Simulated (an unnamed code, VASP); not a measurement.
## BN in two plane-wave programs

Wanted: the spread between two codes on one cell, functional and k mesh. The cell is taken from a series of runs on this material, whose earlier steps may have relaxed, scaled, displaced or heated it; both programs get it as it stands.

Method: plane waves, with VASP 6.6.1 beside it; r2SCAN, in the unnamed code.

## Step 1: The starting structure

The structure is hexagonal, space group P6_3mc (No. 186). The conventional cell has a = 2.550 Å, b = 2.550 Å, c = 12.600 Å, α = 90.00°, β = 90.00°, γ = 120.00°. Nearest to N lie 4 B at 1.56 to 1.57 Å. Nearest to N lie 4 B at 1.56 to 1.58 Å. B has 4 N at 1.56 to 1.57 Å nearest. Nearest to B lie 4 N at 1.56 to 1.58 Å. B has 4 N at 1.56 to 1.58 Å nearest. Farther neighbours and most contacts between anions are not listed.

Structure file:

```cif
data_structure
_symmetry_space_group_name_H-M 'P6_3mc'
_symmetry_Int_Tables_number 186
_cell_length_a 2.5500
_cell_length_b 2.5500
_cell_length_c 12.6000
_cell_angle_alpha 90.000
_cell_angle_beta 90.000
_cell_angle_gamma 120.000
_cell_volume 70.95
loop_
_atom_site_label
_atom_site_type_symbol
_atom_site_symmetry_multiplicity
_atom_site_Wyckoff_symbol
_atom_site_fract_x
_atom_site_fract_y
_atom_site_fract_z
_atom_site_occupancy
N1 N 2 a 0.00000 0.00000 0.12500 1
N2 N 2 b 0.33333 0.66667 0.29167 1
N3 N 2 b 0.66667 0.33333 0.45833 1
B1 B 2 a 0.00000 0.00000 0.00000 1
B2 B 2 b 0.33333 0.66667 0.16667 1
B3 B 2 b 0.66667 0.33333 0.33333 1
```

## Step 2: VASP: relaxation of cell and atoms, r2SCAN

The relaxed volume is the usual yardstick between codes: in a stiff, nearly cubic crystal its relative difference is about their pressure difference at one cell divided by the bulk modulus.

Lines of VASP's logs that name or quote its potential files are left out.

Contents of INCAR:

```
SYSTEM = BN
PREC = Accurate
ENCUT = 660
EDIFF = 1E-07
NELM = 120
ISMEAR = -1
SIGMA = 0.02
LREAL = .FALSE.
ALGO = Normal
METAGGA = R2SCAN
LASPH = .TRUE.
NBANDS = 36
LORBIT = 11
LWAVE = .FALSE.
LCHARG = .FALSE.
ISIF = 3
IBRION = 2
NSW = 80
EDIFFG = -0.005
GGA_COMPAT = .FALSE.
NELMIN = 4
EFERMI = MIDGAP
LMIXTAU = .TRUE.
KPAR = 2
```

Contents of POSCAR:

```
BN
1.0
    2.5500000000      0.0000000000      0.0000000000
   -1.2750000000      2.2083647800      0.0000000000
    0.0000000000      0.0000000000     12.6000000000
N B
6 6
Direct
    0.0000000000      0.0000000000      0.1250000000
    0.3333333300      0.6666666700      0.2916666700
    0.6666666700      0.3333333300      0.4583333300
    0.0000000000      0.0000000000      0.6250000000
    0.6666666700      0.3333333300      0.7916666700
    0.3333333300      0.6666666700      0.9583333300
    0.0000000000      0.0000000000      0.0000000000
    0.3333333300      0.6666666700      0.1666666700
    0.6666666700      0.3333333300      0.3333333300
    0.0000000000      0.0000000000      0.5000000000
    0.6666666700      0.3333333300      0.6666666700
    0.3333333300      0.6666666700      0.8333333300
```

Contents of KPOINTS:

```
Automatic mesh
0
Gamma
13 13 3
0 0 0
```

The projector-augmented-wave data sets are N and B (PBE family, release 64).

Launch:

```bash
$ mpirun -np 2 vasp_std
```

Numbers of over 12 decimals in the logs are rounded to 6 here.

Output:

```text
[banner, memory and clock lines left out]
running    2 mpi-ranks, on    1 nodes
 distrk:  each k-point on    1 cores,    2 groups
 distr:  one band on    1 cores,    1 groups

 POSCAR found type information on POSCAR N B
 POSCAR found :  2 types and      12 ions
|                                                                             |
|               ----> ADVICE to this user running VASP <----                  |
|                                                                             |
|     You enforced a specific xc type in the INCAR file but a different       |
|     [... a line on the potential file left out ...]
|     I HOPE YOU KNOW WHAT YOU ARE DOING!                                     |
|                                                                             |

 LDA part: xc-table for (None), standard interpolation
 POSCAR, INCAR and KPOINTS ok, starting setup
 FFT: planning ... GRIDC
 FFT: planning ... GRID_SOFT
 FFT: planning ... GRID
 WAVECAR not read
 entering main loop
       N       E                     dE             d eps       ncg     rms          rms(c)
DAV:   1     0.216842021212E+03    0.21684E+03   -0.30436E+04  3024   0.164E+03
DAV:   2    -0.120119703811E+03   -0.33696E+03   -0.31804E+03  3840   0.386E+02
DAV:   3    -0.134286849839E+03   -0.14167E+02   -0.14074E+02  4012   0.784E+01
DAV:   4    -0.134443787478E+03   -0.15694E+00   -0.15655E+00  4056   0.867E+00
DAV:   5    -0.134446526563E+03   -0.27391E-02   -0.27354E-02  3984   0.107E+00    0.162E+01
DAV:   6    -0.123270803126E+03    0.11176E+02   -0.11888E+01  3764   0.177E+01    0.869E+00
DAV:   7    -0.115216896651E+03    0.80539E+01   -0.14557E+00  3528   0.898E+00    0.413E+00
DAV:   8    -0.121203886002E+03   -0.59870E+01   -0.15583E+00  3252   0.958E+00    0.306E+00
DAV:   9    -0.115753952416E+03    0.54499E+01   -0.73096E-01  3292   0.645E+00    0.790E-01
DAV:  10    -0.114989199218E+03    0.76475E+00   -0.40161E-01  3844   0.441E+00    0.275E-01
DAV:  11    -0.114992057832E+03   -0.28586E-02   -0.85620E-03  3980   0.580E-01    0.315E-01
DAV:  12    -0.114982674976E+03    0.93829E-02   -0.68410E-03  3524   0.776E-01    0.322E-01
DAV:  13    -0.114862122165E+03    0.12055E+00   -0.37950E-02  3324   0.142E+00    0.877E-01
DAV:  14    -0.114979777437E+03   -0.11766E+00   -0.38360E-02  3288   0.148E+00    0.112E+00
[...]
DAV:  24    -0.114979337701E+03   -0.26026E-05   -0.11421E-06  3764   0.830E-03    0.302E-03
DAV:  25    -0.114979335601E+03    0.21002E-05   -0.33503E-07  3004   0.500E-03    0.489E-04
DAV:  26    -0.114979336611E+03   -0.10094E-05   -0.39188E-08  1960   0.169E-03    0.781E-04
DAV:  27    -0.114979335829E+03    0.78171E-06   -0.55732E-09  1948   0.648E-04    0.294E-04
DAV:  28    -0.114979336203E+03   -0.37367E-06   -0.19550E-09  1944   0.337E-04    0.629E-05
DAV:  29    -0.114979336077E+03    0.12552E-06   -0.43289E-10  1932   0.141E-04    0.447E-05
DAV:  30    -0.114979336181E+03   -0.10445E-06   -0.53023E-10  1932   0.150E-04    0.113E-04
DAV:  31    -0.114979336103E+03    0.78457E-07   -0.23766E-10  1932   0.147E-04
   1 F= -.11497934E+03 E0= -.11497934E+03  d E =-.114979E+03
[...]
2 F= -.11498266E+03 E0= -.11498266E+03  d E =-.331890E-02
[...]
3 F= -.11498507E+03 E0= -.11498507E+03  d E =-.573504E-02
[...]
4 F= -.11498481E+03 E0= -.11498481E+03  d E =0.259002E-03
[...]
5 F= -.11498529E+03 E0= -.11498529E+03  d E =-.215074E-03
[...]
6 F= -.11498530E+03 E0= -.11498530E+03  d E =-.946650E-05
 trial-energy change:   -0.000009  1 .order   -0.000010   -0.000047    0.000026
 step:   0.5065(harm=  0.5206)  dis= 0.00031  next Energy=  -114.985301 (dE=-0.145E-04)
 bond charge predicted
       N       E                     dE             d eps       ncg     rms          rms(c)
DAV:   1    -0.114985301405E+03   -0.56310E-05   -0.59751E-04  3488   0.139E-01    0.103E-02
DAV:   2    -0.114985301002E+03    0.40227E-06   -0.14388E-05  4024   0.238E-02    0.591E-03
DAV:   3    -0.114985299887E+03    0.11152E-05   -0.18659E-06  3980   0.935E-03    0.209E-03
DAV:   4    -0.114985300881E+03   -0.99417E-06   -0.45218E-07  3672   0.466E-03    0.104E-03
DAV:   5    -0.114985300019E+03    0.86210E-06   -0.23107E-07  2664   0.406E-03    0.401E-04
DAV:   6    -0.114985300883E+03   -0.86338E-06   -0.73298E-08  1992   0.218E-03    0.226E-04
DAV:   7    -0.114985300570E+03    0.31234E-06   -0.13826E-08  1932   0.881E-04    0.829E-05
DAV:   8    -0.114985300800E+03   -0.22991E-06   -0.41497E-09  1856   0.517E-04    0.368E-05
DAV:   9    -0.114985300680E+03    0.12004E-06   -0.13129E-09  1804   0.283E-04    0.197E-05
DAV:  10    -0.114985300711E+03   -0.30317E-07   -0.27310E-10  1740   0.137E-04
   7 F= -.11498530E+03 E0= -.11498530E+03  d E =-.144923E-04
 curvature:  -0.27 expect dE=-0.285E-06 dE for cont linesearch -0.111E-07
 trial: gam=-0.00643 g(F)=  0.402E-06 g(S)=  0.644E-06 ort = 0.157E-05 (trialstep = 0.751E+00)
 search vector abs. value=  0.103E-05
 reached required accuracy - stopping structural energy minimisation
```

From OUTCAR (step 2):

```text
ion  position               nearest neighbor table
   1  0.000  0.000  0.125-   8 1.56   8 1.56   8 1.56   7 1.57
   2  0.333  0.667  0.292-   9 1.56   9 1.56   9 1.56   8 1.57
   3  0.667  0.333  0.458-  10 1.56  10 1.56  10 1.56   9 1.57
   4  0.000  0.000  0.625-  11 1.56  11 1.56  11 1.56  10 1.57
   5  0.667  0.333  0.792-  12 1.56  12 1.56  12 1.56  11 1.57
   6  0.333  0.667  0.958-   7 1.56   7 1.56   7 1.56  12 1.57
   7  0.000  0.000  0.000-   6 1.56   6 1.56   6 1.56   1 1.57
   8  0.333  0.667  0.167-   1 1.56   1 1.56   1 1.56   2 1.57
   9  0.667  0.333  0.333-   2 1.56   2 1.56   2 1.56   3 1.57
  10  0.000  0.000  0.500-   3 1.56   3 1.56   3 1.56   4 1.57
  11  0.667  0.333  0.667-   4 1.56   4 1.56   4 1.56   5 1.57
  12  0.333  0.667  0.833-   5 1.56   5 1.56   5 1.56   6 1.57

  LATTYP: Found a hexagonal cell.
 ALAT       =     2.5500000000
 C/A-ratio  =     4.9411764706

 Subroutine GETGRP returns: Found 12 space group operations
 (whereof  6 operations were pure point group operations)

The static configuration has the point symmetry C_3v.
 The point group associated with its full space group is C_6v.

 Found     42 irreducible k-points:

   k-points           NKPTS =     42   k-points in BZ     NKDIM =     42   number of bands    NBANDS=     36

   dimension x,y,z NGX =    24 NGY =   24 NGZ =  108
   dimension x,y,z NGXF=    48 NGYF=   48 NGZF=  216

   ENCUT  =  660.0 eV  48.51 Ry    6.96 a.u.   5.34  5.34 26.39*2*pi/ulx,y,z

   NELECT =      48.0000    total number of electrons

 k-points in reciprocal lattice and weights: Automatic mesh
   0.00000000  0.00000000  0.00000000       0.002
   0.07692308  0.00000000  0.00000000       0.012
   0.15384615  0.00000000  0.00000000       0.012
   0.23076923  0.00000000  0.00000000       0.012
   0.30769231  0.00000000  0.00000000       0.012
   0.38461538  0.00000000  0.00000000       0.012
   0.46153846  0.00000000  0.00000000       0.012
   0.07692308  0.07692308  0.00000000       0.012
   0.15384615  0.07692308  0.00000000       0.024
[...]
0.38461538  0.23076923  0.33333333       0.024
   0.30769231  0.30769231  0.33333333       0.024

 average (electrostatic) potential at core
       1 -63.2298       2 -63.2714       3 -63.3000       4 -63.2298       5 -63.2714
       6 -63.3000       7 -25.9917       8 -25.9368       9 -25.9590      10 -25.9917
      11 -25.9368      12 -25.9590

 E-fermi :  10.1925

 k-point     1 :       0.0000    0.0000    0.0000
  band No.  band energies     occupation
    ...
     20       6.7026      2.00000
     21       6.7026      2.00000
     22       7.2134      2.00000
     23       7.3023      2.00000
     24       7.3023      2.00000
     25      16.6609      0.00000
     26      16.6609      0.00000
     27      16.7887      0.00000
     28      17.2025      0.00000
     29      17.3503      0.00000
    ...

 k-point     2 :       0.0769    0.0000    0.0000
  band No.  band energies     occupation
    ...
     20       6.4584      2.00000
     21       6.5311      2.00000
     22       6.7877      2.00000
     23       7.0832      2.00000
     24       7.1804      2.00000
     25      16.4732      0.00000
     26      16.9020      0.00000
     27      16.9084      0.00000
     28      16.9907      0.00000
     29      17.2375      0.00000
    ...

 k-point     3 :       0.1538    0.0000    0.0000
  band No.  band energies     occupation
    ...
     20       5.5299      2.00000
     21       6.0266      2.00000
     22       6.0753      2.00000
     23       6.7345      2.00000
     24       6.8265      2.00000
     25      15.8590      0.00000
     26      16.2992      0.00000
     27      16.4332      0.00000
     28      17.4064      0.00000
     29      17.4981      0.00000
    ...

  Total       -0.0086138     -0.0086138      0.0034278      0.0000000      0.0000000      0.0000000
  in kB       -0.1948689     -0.1948689      0.0775467      0.0000000      0.0000000      0.0000000
  external PRESSURE =      -0.1040637 kB  Pullay stress =       0.0000000 kB

  energy-cutoff  :      660.00
  volume of cell :       70.82
      direct lattice vectors                 reciprocal lattice vectors
     2.552070049 -0.000000000  0.000000000     0.391838774  0.226228222 -0.000000000
    -1.276035025  2.210157495 -0.000000000     0.000000000  0.452456444 -0.000000000
     0.000000000 -0.000000000 12.555854523    -0.000000000  0.000000000  0.079644121

 POSITION                                       TOTAL-FORCE (eV/Angst)
 -----------------------------------------------------------------------------------
      0.00000      0.00000      1.57429        -0.000000      0.000000     -0.000269
     -0.00000      1.47344      3.66264        -0.000000      0.000000     -0.000355
      1.27604      0.73672      5.74885         0.000000     -0.000000     -0.000997
      0.00000      0.00000      7.85222         0.000000     -0.000000     -0.000269
      1.27604      0.73672      9.94057        -0.000000     -0.000000     -0.000355
     -0.00000      1.47344     12.02677        -0.000000      0.000000     -0.000997
      0.00000     -0.00000     12.55235         0.000000      0.000000     -0.000329
     -0.00000      1.47344      2.09816        -0.000000     -0.000000      0.001670
      1.27604      0.73672      4.18387        -0.000000      0.000000      0.000280
      0.00000      0.00000      6.27442         0.000000     -0.000000     -0.000329
      1.27604      0.73672      8.37608         0.000000     -0.000000      0.001670
     -0.00000      1.47344     10.46180         0.000000     -0.000000      0.000280
 -----------------------------------------------------------------------------------
    total drift:                               -0.000000     -0.000000      0.000894

  FREE ENERGIE OF THE ION-ELECTRON SYSTEM (eV)
  ---------------------------------------------------
  free  energy   TOTEN  =      -114.9853007105 eV

  energy  without entropy=     -114.9853007105  energy(sigma->0) =     -114.98530071

 reached required accuracy - stopping structural energy minimisation

 total charge
# of ion       s       p       d       tot
------------------------------------------
    1        1.225   2.783   0.000   4.008
    2        1.225   2.788   0.000   4.013
    3        1.226   2.786   0.000   4.011
    4        1.225   2.783   0.000   4.008
    5        1.225   2.788   0.000   4.013
    6        1.226   2.786   0.000   4.011
    7        0.679   1.333   0.000   2.012
    8        0.681   1.338   0.000   2.019
    9        0.682   1.342   0.000   2.024
   10        0.679   1.333   0.000   2.012
   11        0.681   1.338   0.000   2.019
   12        0.682   1.342   0.000   2.024
--------------------------------------------------
tot         11.434  24.740   0.000  36.174

[... 3 further parts left out ...]
```

CONTCAR:

```
BN
   1.00000000000000
     2.5520700494372264   -0.0000000000000000    0.0000000000000000
    -1.2760350247186132    2.2101574954005803   -0.0000000000000000
     0.0000000000000000   -0.0000000000000000   12.5558545228789491
  N               B
     6     6
Direct
     0.0000000000000000    0.0000000000000000    0.1253828518864030
     0.3333333300000021    0.6666666699999979    0.2917078751643103
     0.6666666699999979    0.3333333300000021    0.4578618683166773
     0.0000000000000000    0.0000000000000000    0.6253828518864030
     0.6666666699999979    0.3333333300000021    0.7917078751643104
     0.3333333300000021    0.6666666699999979    0.9578618683166772
     0.0000000000000000    0.0000000000000000    0.9997204932200887
     0.3333333300000021    0.6666666699999979    0.1671059113547882
     0.6666666699999979    0.3333333300000021    0.3332210000577323
     0.0000000000000000    0.0000000000000000    0.4997204932200887
     0.6666666699999979    0.3333333300000021    0.6671059113547883
     0.3333333300000021    0.6666666699999979    0.8332210000577324
```

The run keeps the 12 symmetry operations of its start, so it cannot find a distortion of lower symmetry.

(Continued in part 2 of 2.)

[Lines on the potential files, build, host, timing and source positions are cut from VASP's logs without a mark.]

[Logs are printed without paths, hosts, clocks, repeated set-up lines and the standing remarks that a program may print on its own settings, such as how far it seeks lower states.]

[Hosts, paths, dates, database ids (printed as entryN), source tags and the programs' standing remarks are cut or masked in the printed files.]

[VASP runs that did not converge can be left out without a line of their own.]
